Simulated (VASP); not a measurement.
Data:

```yaml
crystal:
  lattice:
    - [0.00000, 2.85357, 2.85357]
    - [2.85357, 0.00000, 2.85357]
    - [2.85357, 2.85357, 0.00000]
  atoms:
    - { symbol: Zn, position: [0.00000, 0.00000, 0.00000] }
    - { symbol: Se, position: [0.25000, 0.25000, 0.25000] }
```

These are TPSS meta-GGA, VASP's PBE PAW potentials (set 64) (plane waves; VASP) values and carry that method's errors. Numerical set-up: 520 eV cut-off, 9×9×9 Γ-centred mesh, tetrahedra with Blöchl corrections, potentials Zn Se.

Question: Tabulate the total density of states (states/eV per cell) against energy (eV; zero at the valence-band maximum or, without a gap, the Fermi level).

Answer: 
| E (eV) | DOS (states/eV) |
|---|---|
| -9.95 | 0.00 |
| -9.35 | 0.00 |
| -8.75 | 0.00 |
| -8.15 | 0.00 |
| -7.55 | 0.00 |
| -6.83 | 0.00 |
| -6.23 | 27.3 |
| -5.63 | 0.00 |
| -5.03 | 0.03 |
| -4.43 | 1.83 |
| -3.83 | 0.50 |
| -3.23 | 0.30 |
| -2.51 | 1.31 |
| -1.91 | 1.92 |
| -1.31 | 1.92 |
| -0.71 | 1.14 |
| -0.11 | 0.20 |
| 0.49 | 0.00 |
| 1.09 | 0.00 |
| 1.69 | 0.00 |
| 2.29 | 0.03 |
| 3.01 | 0.32 |
| 3.61 | 1.05 |
| 4.21 | 2.07 |
| 4.81 | 0.66 |
Within 2 eV below the valence-band maximum the largest weight inside VASP's projection spheres is Se p.

The compound is ZnSe in the zinc blende structure. It was relaxed first.
